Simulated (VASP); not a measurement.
## AlGaAsN with LDA: from relaxation to properties

What structure does AlGaAsN take at this level, and what are its properties? The steps: rough relaxation of the start cell, relaxing cell and atoms (LDA), single point with fields (LDA), band structure (LDA), total and projected DOS (LDA), independent-particle dielectric function (LDA), field gradients at the nuclei (LDA) and band structure (HSE06). The cell is invented: it takes the structure of a Materials Project entry for AlGaAs2 (space group 160 there), with some of its atoms replaced by other elements, volume scaled by an estimate. It may not be a known or stable phase. The atoms of the start are displaced at random from the sites of a R3m cell.

Main program and level: VASP 6.6.1; LDA; plane waves and PAW (As, Ga_d, Al, N), in the first sound run; inputs show where later runs differ.

## 1. The structure

Before any relaxation, the start is as follows. It takes space group P1 (No. 1, triclinic). The conventional cell has a = 3.783 Å, b = 3.783 Å, c = 6.549 Å, α = 73.21°, β = 73.21°, γ = 60.00°. Nearest to As lie 3 Al at 2.30 to 2.33 Å and 1 Ga at 2.34 Å. Nearest to Ga lie 3 N at 2.30 to 2.34 Å and 1 As at 2.34 Å. Nearest to Al lie 1 N at 2.30 Å and 3 As at 2.30 to 2.33 Å. Nearest to N lie 1 Al at 2.30 Å and 3 Ga at 2.30 to 2.34 Å. It derives from AlGaAs2. it takes the structure of a Materials Project entry for AlGaAs2 (space group 160 there), with some of its atoms replaced by other elements, volume scaled by an estimate. Farther neighbours and most contacts between anions are not listed.

## 2. Rough relaxation of the start cell

The start is only an estimate, so a cheap relaxation brings it near a minimum before any careful run. LDA, the lowest rung, knows the local density alone.

Contents of INCAR:

```
SYSTEM = AlGaAsN
PREC = Normal
ENCUT = 520
EDIFF = 1E-05
NELM = 60
ISMEAR = 0
SIGMA = 0.05
LREAL = .FALSE.
ALGO = Fast
GGA = CA
NBANDS = 19
LORBIT = 11
LWAVE = .FALSE.
LCHARG = .FALSE.
KPAR = 2
IBRION = 2
NSW = 40
ISIF = 3
EDIFFG = -0.04
```

Contents of POSCAR:

```
AlGaAsN
1.0
    1.8916480000      1.0921440000      6.1737740000
   -1.8916480000      1.0921440000      6.1737740000
    0.0000000000     -2.1842870000      6.1737740000
As Ga Al N
1 1 1 1
Direct
    0.6222800000      0.6291130000      0.6248240000
    0.4989600000      0.4945310000      0.5040240000
    1.0032960000      0.9996920000      0.9983790000
    0.1322410000      0.1164000000      0.1248910000
```

Contents of KPOINTS:

```
Automatic mesh
0
Gamma
5 5 5
0 0 0
```

Potentials, in the order of the species: As, Ga_d, Al and N (LDA family, release 64).

Launch:

```bash
> mpirun -np 2 vasp_std
```

Output:

```text
[banner, memory and clock lines left out]
running    2 mpi-ranks, on    1 nodes
[...]
LDA part: xc-table for (Slater(with rela. corr.)+CA(PZ))
 , standard interpolation
 POSCAR, INCAR and KPOINTS ok, starting setup
[...]
entering main loop
       N       E                     dE             d eps       ncg     rms          rms(c)
DAV:   1     0.160062205315E+03    0.16006E+03   -0.11894E+04  2427   0.160E+03
DAV:   2    -0.291734029250E+01   -0.16298E+03   -0.15630E+03  2709   0.364E+02
DAV:   3    -0.231922539999E+02   -0.20275E+02   -0.19911E+02  2968   0.104E+02
DAV:   4    -0.239026491281E+02   -0.71040E+00   -0.70810E+00  3076   0.201E+01
[...]
RMM:  12    -0.218317992935E+02   -0.30125E-04   -0.53815E-04  2743   0.123E-01    0.292E-02
RMM:  13    -0.218317887223E+02    0.10571E-04   -0.11842E-04  2367   0.668E-02    0.962E-03
RMM:  14    -0.218317912363E+02   -0.25140E-05   -0.39451E-05  1923   0.397E-02
   1 F= -.21831791E+02 E0= -.21831528E+02  d E =-.218318E+02
[... from here on, the cycles between the ionic steps are left out ...]
   2 F= -.23028480E+02 E0= -.23028207E+02  d E =-.119669E+01
   3 F= -.23103078E+02 E0= -.23102585E+02  d E =-.127129E+01
   4 F= -.23108472E+02 E0= -.23107926E+02  d E =-.127668E+01
   5 F= -.23228289E+02 E0= -.23227669E+02  d E =-.119816E+00
   6 F= -.23262819E+02 E0= -.23261817E+02  d E =-.154347E+00
   7 F= -.23282252E+02 E0= -.23281113E+02  d E =-.194328E-01
   8 F= -.23297449E+02 E0= -.23296092E+02  d E =-.346297E-01
   9 F= -.23313384E+02 E0= -.23312261E+02  d E =-.159353E-01
  10 F= -.23317984E+02 E0= -.23317097E+02  d E =-.205356E-01
  11 F= -.23318356E+02 E0= -.23317561E+02  d E =-.209071E-01
  12 F= -.23319982E+02 E0= -.23319366E+02  d E =-.162666E-02
  13 F= -.23319997E+02 E0= -.23319349E+02  d E =-.164104E-02
  14 F= -.23320002E+02 E0= -.23319359E+02  d E =-.164591E-02
  15 F= -.23319998E+02 E0= -.23319369E+02  d E =-.164235E-02
  16 F= -.23320545E+02 E0= -.23320054E+02  d E =-.547473E-03
  17 F= -.23320553E+02 E0= -.23320064E+02  d E =-.554887E-03
[...]
soft stop encountered!  aborting job ...
  18 F= -.23320561E+02 E0= -.23320077E+02  d E =-.563433E-03
[...]
opt :   1.4153  next Energy=   -23.320576 (dE=-0.578E-03)
 deleting file STOPCAR
```

It took 17 min on 2 MPI ranks of AMD EPYC 7R43, shared host; peak memory 0.53 GiB.

Lines that name or quote the potential files are left out of all logs, and their timing lines are given in words.

The run was stopped at its time limit, by a STOPCAR file.

By then 18 ionic steps had been finished.

The next step goes on from the cell that it reached.

## 3. Relaxing cell and atoms (LDA)

Properties are meant for the cell that this level of theory prefers, so cell and atoms are relaxed first (ISIF = 3) until forces and stress are small; EDIFFG sets the threshold.

Contents of INCAR:

```
SYSTEM = AlGaAsN
PREC = Accurate
ENCUT = 520
EDIFF = 1E-06
NELM = 100
ISMEAR = 0
SIGMA = 0.05
LREAL = .FALSE.
ALGO = Normal
GGA = CA
NBANDS = 19
LORBIT = 11
LWAVE = .FALSE.
LCHARG = .FALSE.
KPAR = 2
IBRION = 2
NSW = 60
ISIF = 3
EDIFFG = -0.01
```

Contents of POSCAR:

```
AlGaAsN
1.0
    1.7730024420      1.0274757664      5.9697791106
   -1.7632326779      1.0208363069      5.9678141720
   -0.0009026504     -2.0311556751      5.9654449818
As Ga Al N
1 1 1 1
Direct
    0.6215575228      0.6219079251      0.6209361293
    0.4885170333      0.4815115729      0.4883898312
    0.0205571289      0.0179629716      0.0181990612
    0.1261453151      0.1183535304      0.1245929783
```

Contents of KPOINTS:

```
Automatic mesh
0
Gamma
6 6 6
0 0 0
```

Launch:

```bash
> mpirun -np 2 vasp_std
```

Output:

```text
[... set-up lines as in an earlier step ...]
 entering main loop
       N       E                     dE             d eps       ncg     rms          rms(c)
DAV:   1     0.168533115752E+03    0.16853E+03   -0.12031E+04  4304   0.172E+03
DAV:   2    -0.502193169388E+01   -0.17356E+03   -0.16647E+03  4709   0.389E+02
DAV:   3    -0.252372298449E+02   -0.20215E+02   -0.19855E+02  5230   0.108E+02
DAV:   4    -0.258844501615E+02   -0.64722E+00   -0.64461E+00  5590   0.195E+01
DAV:   5    -0.258945442289E+02   -0.10094E-01   -0.10090E-01  5100   0.235E+00    0.863E+00
DAV:   6    -0.236202834714E+02    0.22743E+01   -0.12026E+01  6669   0.379E+01    0.424E+00
DAV:   7    -0.233894228101E+02    0.23086E+00   -0.11895E+00  4996   0.855E+00    0.235E+00
DAV:   8    -0.233510342333E+02    0.38389E-01   -0.33609E-01  4999   0.370E+00    0.666E-01
DAV:   9    -0.233426082163E+02    0.84260E-02   -0.53836E-02  5193   0.179E+00    0.387E-01
DAV:  10    -0.233418692941E+02    0.73892E-03   -0.11883E-02  4978   0.851E-01    0.141E-01
DAV:  11    -0.233414174384E+02    0.45186E-03   -0.26908E-03  5095   0.418E-01    0.601E-02
DAV:  12    -0.233414048654E+02    0.12573E-04   -0.37263E-04  4950   0.153E-01    0.287E-02
DAV:  13    -0.233414049082E+02   -0.42795E-07   -0.42737E-05  5208   0.591E-02    0.104E-02
DAV:  14    -0.233414041231E+02    0.78503E-06   -0.51616E-06  4814   0.163E-02
   1 F= -.23341404E+02 E0= -.23340464E+02  d E =-.233414E+02
 curvature:   0.00 expect dE= 0.000E+00 dE for cont linesearch  0.000E+00
 trial: gam= 0.00000 g(F)=  0.738E-03 g(S)=  0.969E-03 ort = 0.000E+00 (trialstep = 0.100E+01)
 search vector abs. value=  0.171E-02
 bond charge predicted
       N       E                     dE             d eps       ncg     rms          rms(c)
DAV:   1    -0.233463044345E+02   -0.48995E-02   -0.13217E-01  5788   0.448E+00    0.398E-01
DAV:   2    -0.233434121419E+02    0.28923E-02   -0.17179E-02  6006   0.193E+00    0.189E-01
DAV:   3    -0.233426668784E+02    0.74526E-03   -0.21041E-03  6634   0.595E-01    0.110E-01
DAV:   4    -0.233423078079E+02    0.35907E-03   -0.50590E-04  5753   0.368E-01    0.230E-02
DAV:   5    -0.233422909368E+02    0.16871E-04   -0.11196E-04  5424   0.109E-01    0.985E-03
DAV:   6    -0.233422891813E+02    0.17556E-05   -0.73381E-06  5111   0.238E-02    0.444E-03
DAV:   7    -0.233422889493E+02    0.23195E-06   -0.81666E-07  2560   0.813E-03
   2 F= -.23342289E+02 E0= -.23341407E+02  d E =-.884826E-03
[... from here on, the cycles between the ionic steps are left out ...]
   3 F= -.23342294E+02 E0= -.23341420E+02  d E =-.890266E-03
   4 F= -.23342740E+02 E0= -.23341956E+02  d E =-.445351E-03
   5 F= -.23342740E+02 E0= -.23341956E+02  d E =-.445176E-03
   6 F= -.23342860E+02 E0= -.23342089E+02  d E =-.120898E-03
   7 F= -.23342862E+02 E0= -.23342093E+02  d E =-.122870E-03
   8 F= -.23342865E+02 E0= -.23342095E+02  d E =-.124994E-03
   9 F= -.23342935E+02 E0= -.23342187E+02  d E =-.709140E-04
  10 F= -.23342942E+02 E0= -.23342203E+02  d E =-.773489E-04
  11 F= -.23342987E+02 E0= -.23342262E+02  d E =-.454303E-04
  12 F= -.23342991E+02 E0= -.23342269E+02  d E =-.490409E-04
  13 F= -.23342998E+02 E0= -.23342276E+02  d E =-.672103E-05
 trial-energy change:   -0.000007  1 .order   -0.000004   -0.000056    0.000047
 step:   0.6428(harm=  0.6428)  dis= 0.00048  next Energy=   -23.343006 (dE=-0.152E-04)
 bond charge predicted
       N       E                     dE             d eps       ncg     rms          rms(c)
DAV:   1    -0.233430393971E+02   -0.41241E-04   -0.20971E-03  4962   0.493E-01    0.381E-02
DAV:   2    -0.233430156379E+02    0.23759E-04   -0.12141E-04  5892   0.175E-01    0.195E-02
DAV:   3    -0.233430061149E+02    0.95231E-05   -0.15017E-05  5772   0.728E-02    0.672E-03
DAV:   4    -0.233430050618E+02    0.10530E-05   -0.46136E-06  3921   0.185E-02    0.191E-03
DAV:   5    -0.233430049637E+02    0.98169E-07   -0.47816E-07  2281   0.794E-03
  14 F= -.23343005E+02 E0= -.23342283E+02  d E =-.140155E-04
 curvature:  -0.66 expect dE=-0.750E-05 dE for cont linesearch -0.270E-06
 trial: gam= 0.07903 g(F)=  0.647E-05 g(S)=  0.483E-05 ort = 0.631E-05 (trialstep = 0.108E+01)
 search vector abs. value=  0.129E-04
 reached required accuracy - stopping structural energy minimisation
```

The job ended after 30 min (2 MPI ranks; peak memory 0.72 GiB).

From OUTCAR (step 3):

```text
ion  position               nearest neighbor table
   1  0.622  0.622  0.621-   3 2.34   3 2.34   3 2.34   2 2.42
   2  0.489  0.482  0.488-   4 2.10   4 2.11   4 2.11   1 2.42
   3  0.021  0.018  0.018-   4 1.86   1 2.34   1 2.34   1 2.34
   4  0.126  0.118  0.125-   3 1.86   2 2.10   2 2.11   2 2.11

  LATTYP: Found a triclinic cell.
 ALAT       =     3.5242684059
 B/A-ratio  =     1.0032761748
 C/A-ratio  =     1.7893135208
 COS(alpha) =     0.0009158159
 COS(beta)  =     0.2806465921
 COS(gamma) =     0.4982459885

 Subroutine GETGRP returns: Found  1 space group operations
 (whereof  1 operations were pure point group operations)

The static configuration has the point symmetry C_1 .

 Found    112 irreducible k-points:

   k-points           NKPTS =    112   k-points in BZ     NKDIM =    112   number of bands    NBANDS=     19

   dimension x,y,z NGX =    48 NGY =   48 NGZ =   48
   dimension x,y,z NGXF=    96 NGYF=   96 NGZF=   96

   ENCUT  =  520.0 eV  38.22 Ry    6.18 a.u.  11.74 11.73 11.72*2*pi/ulx,y,z

   NELECT =      26.0000    total number of electrons

 k-points in reciprocal lattice and weights: Automatic mesh
   0.00000000  0.00000000  0.00000000       0.005
   0.16666667  0.00000000 -0.00000000       0.009
   0.33333333  0.00000000  0.00000000       0.009
   0.50000000  0.00000000 -0.00000000       0.005
   0.00000000  0.16666667  0.00000000       0.009
   0.16666667  0.16666667 -0.00000000       0.009
   0.33333333  0.16666667  0.00000000       0.009
   0.50000000  0.16666667 -0.00000000       0.009
  -0.33333333  0.16666667  0.00000000       0.009
[...]
0.33333333  0.50000000  0.50000000       0.009
   0.50000000  0.50000000  0.50000000       0.005

 average (electrostatic) potential at core
       1 -51.4603       2 -66.3513       3 -72.4603       4 -63.2233

 E-fermi :   5.7738

 k-point     1 :       0.0000    0.0000    0.0000
  band No.  band energies     occupation
    ...
      8      -1.8756      2.00000
      9       2.7571      2.00000
     10       2.7599      2.00000
     11       3.8104      2.00000
     12       4.1725      2.00000
     13       6.2532      0.00000
     14       6.2578      0.00000
     15      10.5277      0.00000
     16      11.1412      0.00000
     17      11.3466      0.00000
    ...

 k-point     2 :       0.1667    0.0000   -0.0000
  band No.  band energies     occupation
    ...
     10       2.4631      2.00000
     11       3.6007      2.00000
     12       4.0239      2.00000
     13       5.6301      1.99995
     14       5.7868      0.71374
     15       9.9451      0.00000
     16      10.2948      0.00000
     17      11.4135      0.00000
     18      11.8019      0.00000
     19      12.6571      0.00000

 k-point     3 :       0.3333    0.0000    0.0000
  band No.  band energies     occupation
    ...
      9       0.0312      2.00000
     10       1.3067      2.00000
     11       1.9508      2.00000
     12       2.8034      2.00000
     13       4.7572      2.00000
     14       7.0588      0.00000
     15       8.9974      0.00000
     16       9.3823      0.00000
     17      10.7803      0.00000
     18      12.4580      0.00000
    ...

  Total       -0.0056240     -0.0114188      0.0139521      0.0040923     -0.0022010      0.0006158
  in kB       -0.1399443     -0.2841367      0.3471742      0.1018304     -0.0547681      0.0153224
  external PRESSURE =      -0.0256356 kB  Pullay stress =       0.0000000 kB

  energy-cutoff  :      520.00
  volume of cell :       64.39
      direct lattice vectors                 reciprocal lattice vectors
     1.767326031  1.022542172  5.937449348     0.282651933  0.163172572  0.056187603
    -1.771099647  1.023131425  5.938280650    -0.282571239  0.163085160  0.056023055
    -0.001412547 -2.041869305  5.936831445    -0.000041135 -0.326314525  0.056209837

 POSITION                                       TOTAL-FORCE (eV/Angst)
 -----------------------------------------------------------------------------------
      0.00170      0.00280     11.07488         0.001179     -0.004043     -0.003309
      0.00753     -0.00240      8.66749        -0.001467      0.004209     -0.002049
      0.00505     -0.00044      0.32529         0.005924     -0.000420      0.002734
      0.00940     -0.00310      2.18991        -0.005636      0.000254      0.002625
 -----------------------------------------------------------------------------------
    total drift:                               -0.000139     -0.000015      0.000584

  FREE ENERGIE OF THE ION-ELECTRON SYSTEM (eV)
  ---------------------------------------------------
  free  energy   TOTEN  =       -23.3430049637 eV

  energy  without entropy=      -23.3415606059  energy(sigma->0) =      -23.34228278

 reached required accuracy - stopping structural energy minimisation

 total charge
# of ion       s       p       d       tot
------------------------------------------
    1        1.210   1.770   0.036   3.016
    2        0.825   0.688  10.048  11.561
    3        0.410   0.456   0.000   0.867
    4        1.238   2.369   0.000   3.606
--------------------------------------------------
tot          3.683   5.283  10.084  19.050

[... 3 further parts left out ...]
```

CONTCAR:

```
AlGaAsN
   1.00000000000000
     1.7673260312756185    1.0225421721144836    5.9374493476692152
    -1.7710996474975671    1.0231314252014974    5.9382806503957148
    -0.0014125473187149   -2.0418693053589374    5.9368314446892336
  As              Ga              Al              N
     1     1     1     1
Direct
     0.6232069095766976    0.6204254697336761    0.6216043794502816
     0.4887410726587911    0.4830600205759286    0.4879821348610319
     0.0196324338409217    0.0167259295624539    0.0184271063828702
     0.1251965840235909    0.1195245801279349    0.1241043793058193
```

The k-mesh is coarse for a metal.

Relaxation path:

```
step  energy less that of the first step (eV)  largest force (eV/Å)  pressure (GPa)  volume (Å³)
   1                                   0.0000                0.0885           -0.29        64.48
   2                                  -0.0009                0.0693            0.26        64.20
   3                                  -0.0009                0.0677            0.30        64.18
   4                                  -0.0013                0.0329            0.02        64.33
   5                                  -0.0013                0.0331            0.05        64.32
   6                                  -0.0015                0.0227           -0.08        64.40
   7                                  -0.0015                0.0231           -0.02        64.40
   8                                  -0.0015                0.0227           -0.06        64.41
   9                                  -0.0015                0.0164            0.02        64.39
  10                                  -0.0015                0.0246            0.03        64.39
  11                                  -0.0016                0.0153           -0.04        64.41
  12                                  -0.0016                0.0147           -0.06        64.42
  13                                  -0.0016                0.0093            0.09        64.36
  14                                  -0.0016                0.0065            0.00        64.39
```

```
     cell as run  before  after  change
           a (Å)   6.312  6.279  -0.5 %
           b (Å)   6.306  6.281  -0.4 %
           c (Å)   6.302  6.278  -0.4 %
           α (°)   32.46  32.74  +0.8 %
           β (°)   32.56  32.73  +0.5 %
           γ (°)   32.55  32.73  +0.5 %
volume (Å³/atom)   16.12  16.10  -0.1 %
```

The atoms that moved most (Å, as changes of fractional coordinates times the final cell):

| atom | dx | dy | dz | length |
| --- | --- | --- | --- | --- |
| Al3 | 0.001 | -0.003 | -0.011 | 0.012 |
| Ga2 | -0.002 | 0.003 | 0.008 | 0.009 |
| As1 | 0.006 | -0.001 | 0.005 | 0.008 |

Final coordinates:

```
As Ga Al N
1.0
     1.76733    1.02254    5.93745
    -1.77110    1.02313    5.93828
    -0.00141   -2.04187    5.93683
As Ga Al N
1 1 1 1
Direct
  0.62321 0.62043 0.62160
  0.48874 0.48306 0.48798
  0.01963 0.01673 0.01843
  0.12520 0.11952 0.12410
```

Numbers from this step:

- electrons: 26
- bands: 19
- irreducible k-points: 112
- symmetry operations: 1
- free energy (TOTEN): -23.34 eV
- energy at zero smearing: -23.34 eV
- Fermi energy: 5.774 eV
- pressure: -0.002564 GPa
- metallic: yes
- SCF cycles over all ionic steps: 73

It ends with a largest force of 0.007 eV/Å and a pressure of 0.00 GPa.

(Continued in part 2 of 5.)

[Lines on the potential files, build, host, timing and source positions are cut from VASP's logs without a mark.]

[Logs are printed without paths, hosts, clocks, repeated set-up lines and the standing remarks that a program may print on its own settings, such as how far it seeks lower states.]

[Hosts, paths, dates, database ids (printed as entryN), source tags and the programs' standing remarks are cut or masked in the printed files.]

[A measured line is paired with the nearest computed mode of its activity, which favours agreement.]

[In band tables of VASP the shares of atoms and orbitals are scaled to a sum of 1 inside the atoms' spheres.]
